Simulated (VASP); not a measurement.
Data:

```
CELL_PARAMETERS angstrom
      2.70805     0.00000     0.00000
      0.00000     2.70805     0.00000
      0.00000     0.00000    26.60678
ATOMIC_POSITIONS crystal
  Rh 0.00000 0.50000 0.32295
  Rh 0.50000 0.00000 0.39170
  Rh 0.00000 0.50000 0.46367
  Rh 0.50000 0.00000 0.53633
  Rh 0.00000 0.50000 0.60830
  Rh 0.50000 0.00000 0.67705
```

The numbers are results of PBE GGA, VASP's PBE PAW potentials (set 64) (plane waves; VASP), not measurements. Numerical set-up: PREC = Normal, 400 eV cut-off, 10×10×1 Γ-centred mesh, first-order Methfessel-Paxton smearing of 0.10 eV, potentials Rh_pv.

Task: Estimate the energy per atom (σ→0), band gap (on the k-mesh) with the smallest direct gap where there is one.

Result: 
```yaml
band gap (on the k-mesh): none (metal, semimetal or under 0.01 eV)
energy per atom (σ→0): -6.903 eV/atom
```

The absolute energy has meaning only against runs of the same code, potentials and settings.

The cell is a thin slab with vacuum, built from Rh (fcc): (100) face.
